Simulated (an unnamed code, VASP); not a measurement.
**AlN: VASP beside the unnamed code**

Aim: how closely do two programs agree when they are given the same cell, functional and k mesh? The structure shown is the end of the unnamed-code relaxation below.

Method: plane waves, with VASP 6.6.1 beside it; PBEsol, in the unnamed code.

## (1) The structure

The structure is tetragonal, space group I-4m2 (No. 119). The conventional cell has a = 3.033 Å, b = 3.033 Å, c = 4.469 Å, α = 90.00°, β = 90.00°, γ = 90.00°. Nearest to Al lie 4 N at 1.88 Å. Nearest to N lie 4 Al at 1.88 Å. Farther neighbours and most contacts between anions are not listed.

## (2) the unnamed code: relaxation, PBEsol

The unnamed code runs on its PAW soft_1 files.

This run makes the geometry at which the two programs are then compared.

input.yaml

```yaml
crystal:
  lattice:
    - [3.03329404, 0.0, 0.0]
    - [0.0, 3.03329404, 0.0]
    - [0.0, 0.0, 4.429798252]
  atoms:
    - { symbol: Al, position: [0.0, 0.0, 0.0] }
    - { symbol: Al, position: [0.5, 0.5, 0.5] }
    - { symbol: "N", position: [0.5, 0.0, 0.75] }
    - { symbol: "N", position: [0.0, 0.5, 0.25] }
kpoints:
  mp_grid: { grid: [9, 9, 6] }
scf:
  occupations: { method: fermi_dirac, width: 0.02 }
hamiltonian:
  xc: pbesol
  pseudopotentials: { kind: paw, paw: { folder: soft_1 }, xc_functional: pbe }
basis:
  ecutwfc: 600
output:
  forces: true
  stress: true
relax:
  f_tol: 0.005
  max_steps: 70
  cell: { stress_tol: 0.02, p_target: 0, fix: [a, b, alpha, beta, gamma] }
```

Run with:

```console
dft run input.yaml --threads 8 --pin off --max-ram 18432MiB --backend cpu --events-out ev --progress --plain --runs-dir out
```

Numbers of over 12 decimals in the logs are rounded to 6 here.

Output:

```text
Engine: dft, aarch64-unknown-linux-gnu
Pseudopotentials: kind: paw
Pseudopotential: Al, paw, valence charge 3, recommended cutoff 420 eV (normal), soft_1/Al.paw
Pseudopotential: N, paw, valence charge 5, recommended cutoff 420 eV (normal), soft_1/N.paw
Functional definition: PBEsol
  exchange = pbesol_x
  correlation = pbesol_c
Crystal: 4 atoms, lattice volume = 40.758 Å³
Basis set: ecut = 600 eV, 1345 PW (Γ), exchange–correlation on 50×50×72 points (8 copies of the dense FFT grid, shifted against one another)
Bands: 12, of which v1, the nominal top of the filled ones, is band 8 counted from 1 (7 counted from 0)
Symmetry: 16 space group operations
Space group: I-4m2 (ITA 119), of the structure as read, at distance tolerance 3.4e-5 Å
k-points: 60 of 486 (time reversal used)
Non-local potential: Al, projectors of the file, l = 0: 2, l = 1: 2, l = 2: 1
Non-local potential: N, projectors of the file, l = 0: 2, l = 1: 2, l = 2: 1
PAW form: soft (Blöchl's): semilocal exchange-correlation on the pseudo side does not see the compensation charge
PAW frozen core: Al, regenerated for the run's functional, and the local potential with it (the file was generated under x = pbe(κ = 0.804, μ = 0.219515), c = pbe(β = 0.066725))
PAW frozen core: N, regenerated for the run's functional, and the local potential with it (the file was generated under x = pbe(κ = 0.804, μ = 0.219515), c = pbe(β = 0.066725))
PAW one-centre angular grid: Al, 110 points (default); XC on 64 Gauss nodes
PAW one-centre angular grid: N, 110 points (default); XC on 64 Gauss nodes
Initial density: superposition of atomic densities (chi_scale 0.1, normalization cell, long waves kept (reshape's long-wave potential 0.00 eV rms))
Initial wavefunctions: pseudopotential atomic-orbital guess
Functional: x = pbesol(κ = 0.804, μ = 0.123457), c = pbesol(β = 0.046)
SCF iter   1: F=—  HF=-1814.623100 eV  |F-HF|=—  |Δ(HF+E_count)|=         —  Δρ=1.35e-1  dr2=8.98e0  ethr=3.10e-3  ⟨swp⟩=5.7  Hψ=4515  notcnv=0
preconditioner: auto → none  [insulator: Δε(μ)=5.519 eV  Ē_g=14.447 eV  σ=0.020 eV  W_gap=1.00  n_scr=6 (ndim 8)  ℏωp=23.3 eV  f_vac=0.000  D(μ)=0.00/eV (n_scr^D=0)  ε∞_Penn≈3.6]
SCF iter   2: F=—  HF=-1811.921390 eV  |F-HF|=—  |Δ(HF+E_count)|=    2.70e0  Δρ=3.55e-2  dr2=3.37e-1  ethr=3.10e-3  ⟨swp⟩=3.0  Hψ=2104  notcnv=0
SCF iter   3: F=—  HF=-1811.819805 eV  |F-HF|=—  |Δ(HF+E_count)|=   1.02e-1  Δρ=1.36e-2  dr2=4.16e-2  ethr=2.10e-3  ⟨swp⟩=1.0  Hψ=840  notcnv=0
SCF iter   4: F=—  HF=-1811.808352 eV  |F-HF|=—  |Δ(HF+E_count)|=   1.15e-2  Δρ=4.57e-4  dr2=4.80e-5  ethr=2.60e-4  ⟨swp⟩=2.0  Hψ=961  notcnv=0
SCF iter   5: F=—  HF=-1811.808351 eV  |F-HF|=—  |Δ(HF+E_count)|=   1.29e-6  Δρ=4.09e-5  dr2=2.17e-7  ethr=3.00e-7  ⟨swp⟩=2.0  Hψ=1168  notcnv=0
SCF iter   6: F=-1811.808351 eV  HF=-1811.808351 eV  |F-HF|=2.50e-10  |Δ(HF+E_count)|=   9.71e-8  Δρ=4.88e-6  dr2=3.63e-9  ethr=6.25e-10  ⟨swp⟩=4.0  Hψ=2294  notcnv=0
SCF 1 converged in 6 iterations: F = -1811.808351 eV  dr2 = 3.63e-9
  greatest PAW one-centre occupation: 0.789 electrons in one spin orbital (limit 2), on the N atom at site 3 (counted from 0), in its partial waves of l = 0
relax step   1: F+E_penalty+E_count = -1811.80835103 eV  Δ(F+E_penalty+E_count) = +0.000e0 eV  max|allowed force component| = 2.082e-17 eV/Å  Δτ_max = 0.0000 Å  P = +5.957 GPa  Ω = 40.758 Å³  fix = [a, b, alpha, beta, gamma]  reactions: a +7.461, b +7.461 GPa  (6 SCF iters, dr2 threshold 1.00e-7 eV, accepted)
[...]
relax step   2: F+E_penalty+E_count = -1811.81091899 eV  Δ(F+E_penalty+E_count) = -2.568e-3 eV  max|allowed force component| = 1.913e-16 eV/Å  Δτ_max = 0.0000 Å  P = +4.894 GPa  Ω = 40.949 Å³  energy of the carried Pulay correction = -1.396e-5 eV  fix = [a, b, alpha, beta, gamma]  reactions: a +6.651, b +6.651 GPa  (6 SCF iters, dr2 threshold 4.00e-7 eV, accepted)
[...]
relax step   3: F+E_penalty+E_count = -1811.81163288 eV  Δ(F+E_penalty+E_count) = -7.139e-4 eV  max|allowed force component| = 6.939e-17 eV/Å  Δτ_max = 0.0000 Å  P = +3.976 GPa  Ω = 41.117 Å³  energy of the carried Pulay correction = -2.618e-5 eV  fix = [a, b, alpha, beta, gamma]  reactions: a +5.961, b +5.961 GPa  (6 SCF iters, dr2 threshold 4.00e-7 eV, accepted)
[...]
relax step   4: F+E_penalty+E_count = -1811.81166035 eV  Δ(F+E_penalty+E_count) = -2.748e-5 eV  max|allowed force component| = 9.714e-17 eV/Å  Δτ_max = 0.0000 Å  P = +3.976 GPa  Ω = 41.117 Å³  fix = [a, b, alpha, beta, gamma]  reactions: a +5.961, b +5.961 GPa  stress off target by 6.16e-3 GPa on what of the cell is left free  SCF on the basis re-selected at this cell (its energy is not comparable with the rows above)  (8 SCF iters)
basis re-selected at this cell: Δ(F+E_penalty+E_count) = -2.748e-5 eV, ΔP = -0.000 GPa vs the last step (what re-selecting the basis moved, of the pressure what is left beyond the Pulay correction that the steps carried, after the strain that the cell walked since its last selection, with what the two solves' SCF thresholds leave and, on support functions, any second-order correction that the steps lacked; it is no m [...]
SCF converged after 8 iterations
Free energy (F): -1811.811660 eV
Harris-Foulkes:  -1811.811660 eV  (|F-HF|=0.00e0)
Internal energy: -1811.811660 eV  (E = F + TS)
E sigma→0 (E₀):  -1811.811660 eV
Fermi energy:    8.725791 eV
--- Per-component energies (eV) ---
  E_band       = 30.924781
  E_kinetic    = 313.136033
  E_local      = -413.375018  (includes V_loc(G=0)·N_el)
  E_nonlocal   = 90.207157
  E_hartree    = 151.446125
  E_xc         = -196.319944
  E_vxc        = -213.415596  (∫ρ·V_xc dr)
  E_paw        = -1161.016958  (= ΣΔE_a)
  E_vpaw       = -48.520076  (= ΣTr[D̂ρ^β])
  E_aug_tail   = 0.000029  (compensation charges beyond the density's cutoff)
  E_ewald      = -595.983561
  E_core_change = 0.094476  (= ΣΔE_core)
  E_smearing   = -0.000000  (= −TS)
  E_closure    = 0.000000  (closes the sum)
  Σ components = -1811.811660   (vs F -1811.811660, Δ=0.00e0)
--- Forces (eV/Å), atoms counted from 1 ---
  atom   1  Al     0.00000000     0.00000000     0.00000000
  atom   2  Al     0.00000000     0.00000000     0.00000000
  atom   3  N      0.00000000    -0.00000000    -0.00000000
  atom   4  N      0.00000000    -0.00000000    -0.00000000
  max |Σ_I F_I| component: 8.33e-17 eV/Å
--- Stress (GPa, compression-positive) ---
        5.960952       0.000000       0.000000
        0.000000       5.960952      -0.000000
        0.000000      -0.000000       0.006155
  P = ⅓ Tr σ = 3.9760 GPa (39.760 kbar)
--- Relaxed structure (3 steps of the walk, 3 accepted, 1 SCFs on fresh bases) ---
  F+E_penalty+E_count = -1811.81166035 eV   max|allowed force component| = 9.714e-17 eV/Å   (the final SCF, on the basis selected at the relaxed cell)
  cell:  # Å, volume = 41.1173 Å³
    - [3.03329404, 0.0, 0.0]
    - [0.0, 3.03329404, 0]
    - [0.0, 0, 4.468848]
  atoms:
    - { symbol: Al, position: [0, 0, 0] }
    - { symbol: Al, position: [0.5, 0.5, 0.5] }
    - { symbol: N, position: [0.5, 0, 0.75] }
    - { symbol: N, position: [0, 0.5, 0.25] }
```

Together with a second run for the bands (not shown), it took 7.2 s on 8 threads of Arm Neoverse N1, shared host.

## (3) VASP: single point, PBEsol, pair 1

The same cell, functional, mesh and smearing now go to VASP, with its own data sets.

Lines of VASP's logs that name or quote its potential files are left out.

INCAR

```
SYSTEM = AlN
PREC = Accurate
ENCUT = 600
EDIFF = 1E-06
NELM = 120
ISMEAR = -1
SIGMA = 0.02
LREAL = .FALSE.
ALGO = Normal
GGA = PS
NBANDS = 14
LORBIT = 11
LWAVE = .FALSE.
LCHARG = .FALSE.
ISIF = 2
LASPH = .TRUE.
GGA_COMPAT = .FALSE.
EFERMI = MIDGAP
```

POSCAR

```
AlN
1.0
    3.0332940400      0.0000000000      0.0000000000
    0.0000000000      3.0332940400      0.0000000000
    0.0000000000      0.0000000000      4.4688478421
Al N
2 2
Direct
    0.0000000000      0.0000000000      0.0000000000
    0.5000000000      0.5000000000      0.5000000000
    0.5000000000      0.0000000000      0.7500000000
    0.0000000000      0.5000000000      0.2500000000
```

KPOINTS

```
Automatic mesh
0
Gamma
9 9 6
0 0 0
```

PAW data sets: Al and N (PBE family, release 64).

Run with:

```console
mpirun -np 1 vasp_std
```

Output:

```text
[banner, memory and clock lines left out]
running    1 mpi-ranks, on    1 nodes
 distrk:  each k-point on    1 cores,    1 groups
 distr:  one band on    1 cores,    1 groups

 POSCAR found type information on POSCAR AlN
 POSCAR found :  2 types and       4 ions
|                                                                             |
|               ----> ADVICE to this user running VASP <----                  |
|                                                                             |
|     You enforced a specific xc type in the INCAR file but a different       |
|     [... a line on the potential file left out ...]
|     I HOPE YOU KNOW WHAT YOU ARE DOING!                                     |
|                                                                             |

 LDA part: xc-table for (Slater+PW92), standard interpolation
 POSCAR, INCAR and KPOINTS ok, starting setup
 FFT: planning ... GRIDC
 FFT: planning ... GRID_SOFT
 FFT: planning ... GRID
 WAVECAR not read
 entering main loop
       N       E                     dE             d eps       ncg     rms          rms(c)
DAV:   1     0.505082980512E+02    0.50508E+02   -0.79854E+03  1688   0.113E+03
DAV:   2    -0.314417153438E+02   -0.81950E+02   -0.75369E+02  2260   0.230E+02
DAV:   3    -0.356777196700E+02   -0.42360E+01   -0.42212E+01  2346   0.555E+01
DAV:   4    -0.357084112882E+02   -0.30692E-01   -0.30688E-01  1830   0.518E+00
DAV:   5    -0.357087960875E+02   -0.38480E-03   -0.38479E-03  2334   0.571E-01    0.118E+01
DAV:   6    -0.312392229724E+02    0.44696E+01   -0.11834E+01  2100   0.269E+01    0.424E+00
DAV:   7    -0.312337377594E+02    0.54852E-02   -0.76749E-01  1854   0.646E+00    0.287E+00
DAV:   8    -0.312004584544E+02    0.33279E-01   -0.86109E-02  2016   0.280E+00    0.525E-01
DAV:   9    -0.311948329155E+02    0.56255E-02   -0.17663E-02  2220   0.103E+00    0.248E-01
DAV:  10    -0.311951599952E+02   -0.32708E-03   -0.15972E-03  1950   0.300E-01    0.159E-01
DAV:  11    -0.311950634712E+02    0.96524E-04   -0.19845E-04  2124   0.113E-01    0.319E-02
DAV:  12    -0.311950624480E+02    0.10232E-05   -0.60341E-06  2118   0.232E-02    0.643E-03
DAV:  13    -0.311950619261E+02    0.52193E-06   -0.33899E-06  2082   0.148E-02
   1 F= -.31195062E+02 E0= -.31195062E+02  d E =0.000000E+00
```

From OUTCAR (step 3):

```text
ion  position               nearest neighbor table
   1  0.000  0.000  0.000-   3 1.88   4 1.88   4 1.88   3 1.88   2 3.10   2 3.10   2 3.10   2 3.10
                             2 3.10   2 3.10   2 3.10   2 3.10
   2  0.500  0.500  0.500-   3 1.88   4 1.88   3 1.88   4 1.88   1 3.10   1 3.10   1 3.10   1 3.10
                             1 3.10   1 3.10   1 3.10   1 3.10
   3  0.500  0.000  0.750-   1 1.88   2 1.88   2 1.88   1 1.88
   4  0.000  0.500  0.250-   1 1.88   2 1.88   1 1.88   2 1.88

  LATTYP: Found a simple tetragonal cell.
 ALAT       =     3.0332940400
 C/A-ratio  =     1.4732656258

 Subroutine GETGRP returns: Found  8 space group operations
 (whereof  8 operations were pure point group operations)

The static configuration has the point symmetry D_2d.

 Found     60 irreducible k-points:

   k-points           NKPTS =     60   k-points in BZ     NKDIM =     60   number of bands    NBANDS=     14

   dimension x,y,z NGX =    24 NGY =   24 NGZ =   36
   dimension x,y,z NGXF=    48 NGYF=   48 NGZF=   72

   ENCUT  =  600.0 eV  44.10 Ry    6.64 a.u.   6.06  6.06  8.93*2*pi/ulx,y,z

   NELECT =      16.0000    total number of electrons

 k-points in reciprocal lattice and weights: Automatic mesh
   0.00000000  0.00000000  0.00000000       0.002
   0.11111111  0.00000000  0.00000000       0.008
   0.22222222  0.00000000  0.00000000       0.008
   0.33333333  0.00000000  0.00000000       0.008
   0.44444444  0.00000000  0.00000000       0.008
   0.11111111  0.11111111  0.00000000       0.008
   0.22222222  0.11111111  0.00000000       0.016
   0.33333333  0.11111111  0.00000000       0.016
   0.44444444  0.11111111  0.00000000       0.016
[...]
0.44444444  0.33333333  0.50000000       0.016
   0.44444444  0.44444444  0.50000000       0.008

 average (electrostatic) potential at core
       1 -71.1448       2 -71.1448       3 -59.8416       4 -59.8416

 E-fermi :   7.7142

 k-point     1 :       0.0000    0.0000    0.0000
  band No.  band energies     occupation
    ...
      4       4.4374      2.00000
      5       4.4374      2.00000
      6       5.8877      2.00000
      7       6.0737      2.00000
      8       6.0737      2.00000
      9       9.3466      0.00000
     10      10.2523      0.00000
     11      14.9835      0.00000
     12      18.6018      0.00000
     13      18.6018      0.00000
    ...

 k-point     2 :       0.1111    0.0000    0.0000
  band No.  band energies     occupation
    ...
      4       3.7958      2.00000
      5       4.5230      2.00000
      6       5.3940      2.00000
      7       5.7519      2.00000
      8       6.0818      2.00000
      9       9.9117      0.00000
     10      10.8320      0.00000
     11      15.4285      0.00000
     12      18.1642      0.00000
     13      18.7374      0.00000
    ...

 k-point     3 :       0.2222    0.0000    0.0000
  band No.  band energies     occupation
    ...
      4       2.6076      2.00000
      5       4.0587      2.00000
      6       4.7644      2.00000
      7       5.3363      2.00000
      8       6.0818      2.00000
      9      11.0137      0.00000
     10      11.9271      0.00000
     11      16.2993      0.00000
     12      17.4452      0.00000
     13      18.5435      0.00000
    ...

  Total        1.5154510      1.5154510     -0.0153775      0.0000000      0.0000000      0.0000000
  in kB       59.0510849     59.0510849     -0.5991994      0.0000000      0.0000000      0.0000000
  external PRESSURE =      39.1676568 kB  Pullay stress =       0.0000000 kB

  energy-cutoff  :      600.00
  volume of cell :       41.12
      direct lattice vectors                 reciprocal lattice vectors
     3.033294040  0.000000000  0.000000000     0.329674600  0.000000000  0.000000000
     0.000000000  3.033294040  0.000000000     0.000000000  0.329674600  0.000000000
     0.000000000  0.000000000  4.468847842     0.000000000  0.000000000  0.223771324

 POSITION                                       TOTAL-FORCE (eV/Angst)
 -----------------------------------------------------------------------------------
      0.00000      0.00000      0.00000         0.000000     -0.000000      0.000000
      1.51665      1.51665      2.23442        -0.000000     -0.000000     -0.000000
      1.51665      0.00000      3.35164         0.000000      0.000000      0.000000
      0.00000      1.51665      1.11721         0.000000      0.000000     -0.000000
 -----------------------------------------------------------------------------------
    total drift:                                0.000000      0.000000     -0.000000

  FREE ENERGIE OF THE ION-ELECTRON SYSTEM (eV)
  ---------------------------------------------------
  free  energy   TOTEN  =       -31.1950619261 eV

  energy  without entropy=      -31.1950619261  energy(sigma->0) =      -31.19506193

 total charge
# of ion       s       p       d       tot
------------------------------------------
    1        0.373   0.455   0.000   0.828
    2        0.373   0.455   0.000   0.828
    3        1.216   2.627   0.000   3.843
    4        1.216   2.627   0.000   3.843
--------------------------------------------------
tot          3.178   6.164   0.000   9.342

[... 3 further parts left out ...]
```

The run ends at a pressure of 3.92 GPa.

## (4) Comparison

Known differences besides the potentials themselves: the unnamed code makes its cores anew for this functional, VASP keeps those of its PBE data sets; the unnamed code's pressure holds a Pulay correction, VASP's none. Total energies have different zeros and are not compared.

Compared:

```csv
quantity,unnamed code,VASP,difference
pressure (GPa),3.98,3.92,+0.06
gap on the k mesh (eV),3.271,3.265,+0.007
```

A gap on the mesh is an upper bound, since the band edges may lie between its points.

## (5) the unnamed code: relaxation, PBEsol

This run makes the geometry at which the two programs are then compared. The cell compared in this pair holds 40.67 Å³, against 41.12 Å³ for the pair before.

The structure compared here is the end of the unnamed-code relaxation.

input.yaml: that of step 2 with these lines changed.

```diff
@@ -2,5 +2,5 @@
   lattice:
-    - [3.03329404, 0.0, 0.0]
-    - [0.0, 3.03329404, 0.0]
-    - [0.0, 0.0, 4.429798252]
+    - [3.00234206, 0.0, 0.0]
+    - [0.0, 3.00234206, 0.0]
+    - [0.0, 0.0, 4.456061878]
   atoms:
```

Run with:

```console
dft run input.yaml --threads 8 --pin off --max-ram 18432MiB --backend cpu --events-out ev --progress --plain --runs-dir out
```

Output:

```text
[...]
Crystal: 4 atoms, lattice volume = 40.167 Å³
Basis set: ecut = 600 eV, 1309 PW (Γ), exchange–correlation on 48×48×72 points (8 copies of the dense FFT grid, shifted against one another)
Bands: 12, of which v1, the nominal top of the filled ones, is band 8 counted from 1 (7 counted from 0)
Symmetry: 16 space group operations
[...]
k-points: 60 of 486 (time reversal used)
[...]
P = ⅓ Tr σ = 6.2556 GPa (62.556 kbar)
--- Relaxed structure (3 steps of the walk, 3 accepted, 1 SCFs on fresh bases) ---
[...]
cell:  # Å, volume = 40.6652 Å³
    - [3.00234206, 0.0, 0]
    - [0.0, 3.00234206, 0]
    - [0, 0, 4.511307]
  atoms:
    - { symbol: Al, position: [0, 0, 0] }
    - { symbol: Al, position: [0.500000, 0.500000, 0.500000] }
    - { symbol: N, position: [0.500000, 0, 0.75] }
    - { symbol: N, position: [0, 0.500000, 0.250000] }
[key lines of the parts left out:]
SCF converged after 8 iterations
Free energy (F): -1811.771668 eV
Fermi energy:    8.871325 eV
```

Together with a second run for the bands (not shown), it took 6.1 s on 8 threads of Arm Neoverse N1, shared host.

[end of part 1 of 2]

[Lines on the potential files, build, host, timing and source positions are cut from VASP's logs without a mark.]

[Logs are printed without paths, hosts, clocks, repeated set-up lines and the standing remarks that a program may print on its own settings, such as how far it seeks lower states.]

[Hosts, paths, dates, database ids (printed as entryN), source tags and the programs' standing remarks are cut or masked in the printed files.]

[VASP runs that did not converge can be left out without a line of their own.]
